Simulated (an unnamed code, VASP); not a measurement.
# TeW5 (W(100), 5 layers, one monolayer of Te on hollow sites) in two plane-wave programs, part 2 of 2

Wanted: the spread between two codes on one cell, functional and k mesh. Of the first pair: The structure shown is the start of the unnamed-code relaxation below; VASP solves that cell, so the two are compared at the walk's first step.

VASP 6.6.1 and the unnamed code.

So far: Starting point; the unnamed code: relaxation, PBE.

### Step 3. VASP: single point, PBE, start cell, pair 1

Level of this step: PBE, no spin polarisation; plane waves and PAW (W, Te) (VASP).

The same cell, functional, mesh and smearing now go to VASP, with its own data sets.

Lines of VASP's logs that name or quote its potential files are left out.

File INCAR:

```
SYSTEM = TeW5
PREC = Accurate
ENCUT = 520
EDIFF = 1E-06
NELM = 120
ISMEAR = -1
SIGMA = 0.1
LREAL = .FALSE.
ALGO = Normal
GGA = PE
NBANDS = 24
LASPH = .TRUE.
LORBIT = 11
LWAVE = .FALSE.
LCHARG = .FALSE.
ISIF = 2
LDIPOL = .TRUE.
IDIPOL = 3
DIPOL = 0.5 0.5 0.486
LVHAR = .TRUE.
GGA_COMPAT = .FALSE.
NELMDL = -8
KPAR = 2
```

File POSCAR:

```
TeW5
1.0
    3.1600000000      0.0000000000      0.0000000000
    0.0000000000      3.1600000000      0.0000000000
    0.0000000000      0.0000000000     25.3200000000
W Te
5 1
Direct
    0.0000000000      0.0000000000      0.3278041074
    0.5000000000      0.5000000000      0.3902053712
    0.0000000000      0.0000000000      0.4526066351
    0.5000000000      0.5000000000      0.5150078989
    0.0000000000      0.0000000000      0.5774091627
    0.5000000000      0.5000000000      0.6564691548
```

File KPOINTS:

```
Automatic mesh
0
Gamma
8 8 1
0 0 0
```

PAW data sets: W and Te (PBE family, release 64).

Run with:

```
$ mpirun -np 2 vasp_std
```

Numbers of over 12 decimals in the logs are rounded to 6 here.

Log:

```text
[banner, memory and clock lines left out]
running    2 mpi-ranks, on    1 nodes
 distrk:  each k-point on    1 cores,    2 groups
 distr:  one band on    1 cores,    1 groups

 POSCAR found type information on POSCAR W Te
 POSCAR found :  2 types and       6 ions
 LDA part: xc-table for (Slater+PW92), standard interpolation
 POSCAR, INCAR and KPOINTS ok, starting setup
 FFT: planning ... GRIDC
 FFT: planning ... GRID_SOFT
 FFT: planning ... GRID
 WAVECAR not read
 entering main loop
       N       E                     dE             d eps       ncg     rms          rms(c)
DAV:   1     0.193428536462E+03    0.19343E+03   -0.13489E+04   720   0.118E+03
DAV:   2    -0.453149214063E+02   -0.23874E+03   -0.22597E+03  1048   0.254E+02
DAV:   3    -0.682185099939E+02   -0.22904E+02   -0.21983E+02   960   0.736E+01
DAV:   4    -0.695208286274E+02   -0.13023E+01   -0.12660E+01  1168   0.172E+01
DAV:   5    -0.695711090749E+02   -0.50280E-01   -0.50149E-01  1136   0.306E+00
DAV:   6    -0.695724681118E+02   -0.13590E-02   -0.13580E-02  1224   0.463E-01
DAV:   7    -0.695725363176E+02   -0.68206E-04   -0.68195E-04  1176   0.871E-02
DAV:   8    -0.695725394956E+02   -0.31780E-05   -0.31776E-05  1032   0.145E-02    0.421E+01
DAV:   9    -0.682234913348E+02    0.13490E+01   -0.39989E+01  1128   0.253E+01    0.231E+01
DAV:  10    -0.977452031461E+02   -0.29522E+02   -0.31489E+02  1328   0.756E+01    0.208E+01
DAV:  11    -0.113319623684E+03   -0.15574E+02   -0.82649E+02  1400   0.774E+01    0.267E+01
DAV:  12    -0.625596233006E+02    0.50760E+02   -0.44043E+02  1312   0.647E+01    0.257E+01
DAV:  13    -0.685636560804E+02   -0.60040E+01   -0.59764E+01  1096   0.340E+01    0.114E+01
DAV:  14    -0.650914287533E+02    0.34722E+01   -0.18830E+01  1160   0.138E+01    0.553E+00
[...]
DAV:  35    -0.647582839361E+02    0.53612E-03   -0.81295E-04  1120   0.108E-01    0.625E-01
DAV:  36    -0.647580962905E+02    0.18765E-03   -0.27184E-04  1104   0.703E-02    0.454E-01
DAV:  37    -0.647580513197E+02    0.44971E-04   -0.43271E-05  1128   0.301E-02    0.391E-01
DAV:  38    -0.647580001452E+02    0.51174E-04   -0.45357E-05  1168   0.277E-02    0.282E-01
DAV:  39    -0.647579603896E+02    0.39756E-04   -0.88280E-05  1048   0.384E-02    0.133E-01
DAV:  40    -0.647579556096E+02    0.47800E-05   -0.19369E-05  1032   0.200E-02    0.102E-01
DAV:  41    -0.647579536097E+02    0.19998E-05   -0.57715E-06  1016   0.105E-02    0.452E-02
DAV:  42    -0.647579529858E+02    0.62396E-06   -0.19798E-06   752   0.707E-03
   1 F= -.64757953E+02 E0= -.64671170E+02  d E =-.173566E+00
```

OUTCAR, selected parts (step 3):

```text
ion  position               nearest neighbor table
   1  0.000  0.000  0.328-   2 2.74   2 2.74   2 2.74   2 2.74   3 3.16
   2  0.500  0.500  0.390-   1 2.74   1 2.74   1 2.74   1 2.74   3 2.74   3 2.74   3 2.74   3 2.74
                             4 3.16
   3  0.000  0.000  0.453-   4 2.74   4 2.74   4 2.74   4 2.74   2 2.74   2 2.74   2 2.74   2 2.74
                             5 3.16   1 3.16
   4  0.500  0.500  0.515-   5 2.74   5 2.74   5 2.74   5 2.74   3 2.74   3 2.74   3 2.74   3 2.74
                             2 3.16   6 3.58
   5  0.000  0.000  0.577-   4 2.74   4 2.74   4 2.74   4 2.74   6 3.00   6 3.00   6 3.00   6 3.00
                             3 3.16
   6  0.500  0.500  0.656-   5 3.00   5 3.00   5 3.00   5 3.00   4 3.58

  LATTYP: Found a simple tetragonal cell.
 ALAT       =     3.1600000000
 C/A-ratio  =     8.0126582278

 Subroutine GETGRP returns: Found  8 space group operations
 (whereof  8 operations were pure point group operations)

The static configuration has the point symmetry C_4v.

 Found     15 irreducible k-points:

   k-points           NKPTS =     15   k-points in BZ     NKDIM =     15   number of bands    NBANDS=     24

   dimension x,y,z NGX =    24 NGY =   24 NGZ =  192
   dimension x,y,z NGXF=    48 NGYF=   48 NGZF=  384

   ENCUT  =  520.0 eV  38.22 Ry    6.18 a.u.   5.88  5.88 47.08*2*pi/ulx,y,z

   NELECT =      36.0000    total number of electrons

 k-points in reciprocal lattice and weights: Automatic mesh
   0.00000000  0.00000000  0.00000000       0.016
   0.12500000  0.00000000  0.00000000       0.062
   0.25000000  0.00000000  0.00000000       0.062
   0.37500000  0.00000000  0.00000000       0.062
   0.50000000  0.00000000  0.00000000       0.031
   0.12500000  0.12500000  0.00000000       0.062
   0.25000000  0.12500000  0.00000000       0.125
   0.37500000  0.12500000  0.00000000       0.125
   0.50000000  0.12500000  0.00000000       0.062
[...]
0.50000000  0.37500000  0.00000000       0.062
   0.50000000  0.50000000  0.00000000       0.016

 dipolmoment           0.000000      0.000000     -0.029020 electrons x Angstroem

 average (electrostatic) potential at core
       1 -44.5433       2 -44.4349       3 -44.6065       4 -44.4525       5 -44.6320
       6 -94.4172

 E-fermi :   1.1177

 k-point     1 :       0.0000    0.0000    0.0000
  band No.  band energies     occupation
    ...
     15       0.3211      1.99931
     16       0.6258      1.98549
     17       0.7512      1.95008
     18       0.7512      1.95008
     19       0.8627      1.85519
     20       1.3861      0.12787
     21       1.9253      0.00062
     22       1.9253      0.00062
     23       2.5536      0.00000
     24       2.8182      0.00000

 k-point     2 :       0.1250    0.0000    0.0000
  band No.  band energies     occupation
    ...
     15       0.2876      1.99950
     16       0.4789      1.99664
     17       0.6211      1.98616
     18       0.9596      1.65867
     19       1.2158      0.54564
     20       1.3398      0.19584
     21       1.8713      0.00107
     22       2.0357      0.00021
     23       2.5917      0.00000
     24       2.7850      0.00000

 k-point     3 :       0.2500    0.0000    0.0000
  band No.  band energies     occupation
    ...
     14      -0.2967      2.00000
     15      -0.0853      1.99999
     16       0.2367      1.99970
     17       0.2818      1.99953
     18       1.0826      1.17394
     19       1.4756      0.05431
     20       1.7383      0.00403
     21       1.8770      0.00101
     22       2.1575      0.00006
     23       2.4215      0.00000
    ...

  Total       -3.2473717     -3.2473717     -5.5338708      0.0000000     -0.0000000      0.0000000
  in kB      -20.5780739    -20.5780739    -35.0672517      0.0000000     -0.0000000      0.0000000
  external PRESSURE =     -25.4077998 kB  Pullay stress =       0.0000000 kB

  energy-cutoff  :      520.00
  volume of cell :      252.84
      direct lattice vectors                 reciprocal lattice vectors
     3.160000000  0.000000000  0.000000000     0.316455696  0.000000000  0.000000000
     0.000000000  3.160000000  0.000000000     0.000000000  0.316455696  0.000000000
     0.000000000  0.000000000 25.320000000     0.000000000  0.000000000  0.039494471

 POSITION                                       TOTAL-FORCE (eV/Angst)
 -----------------------------------------------------------------------------------
      0.00000      0.00000      8.30000         0.000000      0.000000      1.567212
      1.58000      1.58000      9.88000         0.000000     -0.000000     -1.414385
      0.00000      0.00000     11.46000         0.000000      0.000000     -0.057146
      1.58000      1.58000     13.04000         0.000000     -0.000000      0.152400
      0.00000      0.00000     14.62000         0.000000      0.000000      0.859798
      1.58000      1.58000     16.62180         0.000000     -0.000000     -1.107879
 -----------------------------------------------------------------------------------
    total drift:                                0.000000      0.000000     -0.002315

  FREE ENERGIE OF THE ION-ELECTRON SYSTEM (eV)
  ---------------------------------------------------
  free  energy   TOTEN  =       -64.7579529858 eV

  energy  without entropy=      -64.5843870685  energy(sigma->0) =      -64.67117003

 vacuum level on the upper side and lower side of the slab         4.885         5.412

 total charge
# of ion       s       p       d       tot
------------------------------------------
    1        0.634   0.390   3.981   5.005
    2        0.685   0.684   4.163   5.532
    3        0.681   0.703   4.167   5.552
    4        0.681   0.698   4.178   5.558
    5        0.603   0.520   4.142   5.265
    6        1.421   1.834   0.077   3.333
--------------------------------------------------
tot          4.705   4.831  20.709  30.245

[... 3 further parts left out ...]
```

### Step 4. Differences

Known differences besides the potentials themselves: the data sets hold 86 valence electrons in the unnamed code (on its default PAW (the set named soft_2) files) and 36 in VASP; the cutoff is 420 eV in the unnamed code and 520 eV in VASP. Total energies have different zeros and are not compared.

Forces (eV/Å; atoms numbered as in POSCAR):

```csv
atom,"unnamed code x, y, z","VASP x, y, z"
W1,"0.000, 0.000, 1.335","0.000, 0.000, 1.567"
W2,"0.000, 0.000, -1.390","0.000, 0.000, -1.414"
W3,"0.000, 0.000, -0.059","0.000, 0.000, -0.057"
W4,"0.000, 0.000, 0.140","0.000, 0.000, 0.152"
W5,"0.000, 0.000, 1.022","0.000, 0.000, 0.860"
Te6,"0.000, 0.000, -1.049","0.000, 0.000, -1.108"
```

The forces differ by 68 meV/Å r.m.s., which is 11.4 % of the r.m.s. force of 0.599 eV/Å (both taken over all components). VASP's last cycles still show a density residual of 5e-03, so its state may not be settled. Where the cell holds vacuum, a pressure given here is an average over it and none of the material.

### Step 5. The unnamed code: relaxation, PBE

This run makes the geometry at which the two programs are then compared.

The structure compared here is the end of the unnamed-code relaxation.

This is the run of step 2 again, met here at its other cell.

### Step 6. VASP: single point, PBE, relaxed atoms in a fixed cell, pair 2

The same cell, functional, mesh and smearing now go to VASP, with its own data sets.

Changes to INCAR since step 3:

```diff
@@ -18,3 +18,3 @@
 IDIPOL = 3
-DIPOL = 0.5 0.5 0.486
+DIPOL = 0.5 0.5 0.485
 LVHAR = .TRUE.
```

Changes to POSCAR since step 3:

```diff
@@ -11,4 +11,4 @@
     0.0000000000      0.0000000000      0.4526066351
-    0.5000000000      0.5000000000      0.5150078989
-    0.0000000000      0.0000000000      0.5774091627
-    0.5000000000      0.5000000000      0.6564691548
+    0.5000000000      0.5000000000      0.5147903979
+    0.0000000000      0.0000000000      0.5790198010
+    0.5000000000      0.5000000000      0.6483518945
```

KPOINTS is that of step 3.

Run with:

```
$ mpirun -np 2 vasp_std
```

Log:

```text
[... set-up lines as in an earlier step ...]
 entering main loop
       N       E                     dE             d eps       ncg     rms          rms(c)
DAV:   1     0.196402404396E+03    0.19640E+03   -0.13510E+04   720   0.118E+03
DAV:   2    -0.461135983024E+02   -0.24252E+03   -0.22933E+03  1072   0.255E+02
DAV:   3    -0.682599175876E+02   -0.22146E+02   -0.21346E+02   960   0.736E+01
DAV:   4    -0.694468464541E+02   -0.11869E+01   -0.11624E+01  1160   0.166E+01
[...]
DAV:  32    -0.649268580785E+02   -0.11395E-05   -0.13521E-06   624   0.536E-03    0.551E-03
DAV:  33    -0.649268594666E+02   -0.13881E-05   -0.40797E-07   504   0.326E-03    0.361E-03
DAV:  34    -0.649268601280E+02   -0.66132E-06   -0.20008E-07   496   0.222E-03
   1 F= -.64926860E+02 E0= -.64838501E+02  d E =-.176718E+00
```

Parts of OUTCAR (step 6):

```text
  Total       -1.7642720     -1.7642720     -3.4287494      0.0000000      0.0000000      0.0000000
  in kB      -11.1799085    -11.1799085    -21.7274352      0.0000000      0.0000000      0.0000000
  external PRESSURE =     -14.6957507 kB  Pullay stress =       0.0000000 kB

 POSITION                                       TOTAL-FORCE (eV/Angst)
 -----------------------------------------------------------------------------------
      0.00000      0.00000      8.30000        -0.000000     -0.000000      1.580979
      1.58000      1.58000      9.88000        -0.000000      0.000000     -1.503256
      0.00000      0.00000     11.46000        -0.000000      0.000000      0.138170
      1.58000      1.58000     13.03449         0.000000     -0.000000     -0.027630
      0.00000      0.00000     14.66078        -0.000000     -0.000000     -0.126467
      1.58000      1.58000     16.41627        -0.000000     -0.000000     -0.061794
 -----------------------------------------------------------------------------------
    total drift:                               -0.000000      0.000000     -0.000696

  FREE ENERGIE OF THE ION-ELECTRON SYSTEM (eV)
  ---------------------------------------------------
  free  energy   TOTEN  =       -64.9268601280 eV

  energy  without entropy=      -64.7501422213  energy(sigma->0) =      -64.83850117

[... 2 parts as in an earlier step ...]

[... 1 further part left out ...]
[key lines of the parts left out:]
E-fermi :   1.0410
```

### Step 7. Differences

What differs besides the data sets and the points named for the pairs above, as far as they apply: the data sets hold 86 valence electrons in the unnamed code (on its default PAW (the set named soft_2) files) and 36 in VASP. Total energies have different zeros and are not compared.

The two programs side by side:

```csv
quantity,unnamed code,VASP,difference
"work function, lower of the two faces (eV)",3.93,3.93,-0.01
"work function, higher of the two faces (eV)",4.28,4.30,-0.02
```

Forces (eV/Å; atoms numbered as in POSCAR):

```csv
atom,"unnamed code x, y, z","VASP x, y, z"
W1,"0.000, 0.000, 1.350","0.000, 0.000, 1.581"
W2,"0.000, 0.000, -1.480","0.000, 0.000, -1.503"
W3,"0.000, 0.000, 0.132","0.000, 0.000, 0.138"
W4,"0.000, 0.000, -0.003","0.000, 0.000, -0.028"
W5,"0.000, 0.000, 0.002","0.000, 0.000, -0.126"
Te6,"0.000, 0.000, -0.001","0.000, 0.000, -0.062"
```

The forces differ by 64 meV/Å r.m.s., which is 12.5 % of the r.m.s. force of 0.516 eV/Å (both taken over all components). Where the cell holds vacuum, a pressure given here is an average over it and none of the material.

### Step 8. Outcome

```yaml
r_m_s_force_difference_single_point_pbe_start_cell_pair_1: 11 % of the r.m.s. force
r_m_s_force_difference_single_point_pbe_relaxed_atoms_in_a_fixed_cell_pair_2: 12 % of the r.m.s. force
```

In words: The r.m.s. force difference is 12 % of the r.m.s. force (single point, PBE, relaxed atoms in a fixed cell, pair 2), beyond the 3 % picked in this series as the mark of a large difference. The data sets hold unlike numbers of valence electrons (86 in the unnamed code and 36 in VASP), so part of the differences may come from the potentials. What causes the difference of the single point, PBE, start cell, pair 1 pair stays open here. What causes the difference of the single point, PBE, relaxed atoms in a fixed cell, pair 2 pair stays open here. How closely two codes agree says nothing of how well the functional describes the real material.

[Lines on the potential files, build, host, timing and source positions are cut from VASP's logs without a mark.]

[Logs are printed without paths, hosts, clocks, repeated set-up lines and the standing remarks that a program may print on its own settings, such as how far it seeks lower states.]

[Hosts, paths, dates, database ids (printed as entryN), source tags and the programs' standing remarks are cut or masked in the printed files.]

[VASP runs that did not converge can be left out without a line of their own.]
